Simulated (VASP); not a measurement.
Output of a VASP run:

### OSZICAR
```
...
       N       E                     dE             d eps       ncg     rms          rms(c)
DAV:   1    -0.637044094458E+01    0.53067E-02   -0.14779E+01  1655   0.201E+01    0.175E-01
DAV:   2    -0.637574919614E+01   -0.53083E-02   -0.54597E-02  1753   0.182E+00    0.183E-01
DAV:   3    -0.637573928047E+01    0.99157E-05   -0.16814E-03  1773   0.553E-01    0.103E-01
DAV:   4    -0.637580837171E+01   -0.69091E-04   -0.25310E-04  1805   0.433E-01    0.605E-02
DAV:   5    -0.637583857002E+01   -0.30198E-04   -0.21108E-04  1770   0.384E-01    0.122E-02
DAV:   6    -0.637583668372E+01    0.18863E-05   -0.12529E-04  1434   0.205E-01    0.146E-02
DAV:   7    -0.637583512591E+01    0.15578E-05   -0.43980E-05  1359   0.184E-01
   4 F= -.63758351E+01 E0= -.63755429E+01  d E =-.512299E-02
       N       E                     dE             d eps       ncg     rms          rms(c)
DAV:   1    -0.637566762122E+01    0.16906E-03   -0.34012E+00  1655   0.953E+00    0.833E-02
DAV:   2    -0.637677965633E+01   -0.11120E-02   -0.10870E-02  1753   0.682E-01    0.486E-02
DAV:   3    -0.637680967054E+01   -0.30014E-04   -0.25996E-04  1801   0.359E-01    0.267E-02
DAV:   4    -0.637682721370E+01   -0.17543E-04   -0.90773E-05  1618   0.281E-01    0.135E-02
DAV:   5    -0.637683525064E+01   -0.80369E-05   -0.90565E-05  1162   0.217E-01
   5 F= -.63768353E+01 E0= -.63764548E+01  d E =-.612311E-02
       N       E                     dE             d eps       ncg     rms          rms(c)
DAV:   1    -0.637676748566E+01    0.59728E-04   -0.80545E-02  1655   0.147E+00    0.122E-02
DAV:   2    -0.637679054449E+01   -0.23059E-04   -0.24694E-04  1793   0.151E-01    0.141E-02
DAV:   3    -0.637679099369E+01   -0.44920E-06   -0.17481E-05   986   0.673E-02    0.735E-03
DAV:   4    -0.637679239609E+01   -0.14024E-05   -0.21336E-06   933   0.341E-02
   6 F= -.63767924E+01 E0= -.63764276E+01  d E =-.608026E-02
       N       E                     dE             d eps       ncg     rms          rms(c)
DAV:   1    -0.637681297131E+01   -0.21978E-04   -0.29662E-02  1664   0.893E-01    0.799E-03
DAV:   2    -0.637682317263E+01   -0.10201E-04   -0.10225E-04  1765   0.825E-02    0.496E-03
DAV:   3    -0.637682340322E+01   -0.23059E-06   -0.41953E-06   927   0.587E-02    0.344E-03
DAV:   4    -0.637682394686E+01   -0.54363E-06   -0.16073E-06   871   0.297E-02
   7 F= -.63768239E+01 E0= -.63764513E+01  d E =-.611181E-02
       N       E                     dE             d eps       ncg     rms          rms(c)
DAV:   1    -0.637710692881E+01   -0.28353E-03   -0.26468E-01  1643   0.281E+00    0.198E-02
DAV:   2    -0.637717735592E+01   -0.70427E-04   -0.69493E-04  1724   0.226E-01    0.153E-02
DAV:   3    -0.637717843083E+01   -0.10749E-05   -0.41669E-05  1656   0.146E-01    0.957E-03
DAV:   4    -0.637717865928E+01   -0.22844E-06   -0.74596E-06   995   0.656E-02
   8 F= -.63771787E+01 E0= -.63768321E+01  d E =-.354712E-03
       N       E                     dE             d eps       ncg     rms          rms(c)
DAV:   1    -0.637731640030E+01   -0.13797E-03   -0.81156E-01  1646   0.492E+00    0.356E-02
DAV:   2    -0.637753191600E+01   -0.21552E-03   -0.21465E-03  1716   0.422E-01    0.288E-02
DAV:   3    -0.637753763755E+01   -0.57215E-05   -0.16293E-04  1825   0.281E-01    0.176E-02
DAV:   4    -0.637753862156E+01   -0.98401E-06   -0.23470E-05  1187   0.111E-01
   9 F= -.63775386E+01 E0= -.63772421E+01  d E =-.714675E-03
```

OUTCAR:
```
------------------------ aborting loop because EDIFF is reached ----------------------------------------
  FORCE on cell =-STRESS in cart. coord.  units (eV):
  Direction    XX          YY          ZZ          XY          YZ          ZX
  --------------------------------------------------------------------------------------
  Total       -2.0315122     -2.0315130      0.0710257      0.0000000      0.0000000      0.0000000
  in kB      -17.8694644    -17.8694710      0.6247516      0.0000000      0.0000000      0.0000000
  external PRESSURE =     -11.7047280 kB  Pullay stress =       0.0000000 kB
  volume of cell :      182.15
      direct lattice vectors                 reciprocal lattice vectors
     2.677452988  0.000000000  0.000000000     0.373489284  0.215634099  0.000000000
    -1.338726494  2.318742734  0.000000000     0.000000000  0.431268198  0.000000000
     0.000000000  0.000000000 29.338916146     0.000000000  0.000000000  0.034084422
 POSITION                                       TOTAL-FORCE (eV/Angst)
 -----------------------------------------------------------------------------------
      1.33873      0.77291     11.02904         0.000000      0.000000     -0.021524
     -0.00000      1.54583      8.53811         0.000000      0.000000     -0.004020
      1.33873      0.77291     15.87084        -0.000000      0.000000      0.029430
     -0.00000      1.54583     13.46808         0.000000     -0.000000     -0.029430
      1.33873      0.77291     20.80081         0.000000     -0.000000      0.004020
     -0.00000      1.54583     18.30987        -0.000000      0.000000      0.021524
 -----------------------------------------------------------------------------------
    total drift:                                0.000000     -0.000000      0.000000
  FREE ENERGIE OF THE ION-ELECTRON SYSTEM (eV)
  ---------------------------------------------------
  free  energy   TOTEN  =        -6.3775386216 eV

  energy  without entropy=       -6.3766490928  energy(sigma->0) =       -6.37724211

 reached required accuracy - stopping structural energy minimisation
```
(Selected blocks of OUTCAR.)

### POSCAR
```
Zn(001) slab
1
    2.6774529878     0.0000000000     0.0000000000
   -1.3387264939     2.3187427336     0.0000000000
    0.0000000000     0.0000000000    29.3389161460
Zn
6
Direct
  0.6666670000   0.3333330000   0.3756280000
  0.3333330000   0.6666670000   0.2927140000
  0.6666670000   0.3333330000   0.5414570000
  0.3333330000   0.6666670000   0.4585430000
  0.6666670000   0.3333330000   0.7072860000
  0.3333330000   0.6666670000   0.6243720000
```

Write an INCAR and KPOINTS that could have produced this output.

Several could match; the one computed here: the input of the run itself, PBE GGA, plane waves, VASP's PBE PAW potentials (set 64).

**INCAR**
```
SYSTEM = Zn(001) slab
PREC = Normal
ENCUT = 400
EDIFF = 1E-5
NELM = 100
ALGO = Normal
LREAL = .FALSE.
LASPH = .TRUE.
ISMEAR = 1
SIGMA = 0.1
GGA = PE
LMAXMIX = 4
LWAVE = .TRUE.
LCHARG = .FALSE.
NELMIN = 4
LDIPOL = .TRUE.
IDIPOL = 3
DIPOL = 0.5 0.5 0.5
IBRION = 2
ISIF = 2
NSW = 50
EDIFFG = -0.03
```

### KPOINTS
```
kpoints
0
Gamma
  12 12 1
```

POTCAR, in this order: Zn (PBE.64 set). Program: vasp_std.

The cell is a thin slab with vacuum, built from Zn (hcp): (001) face.
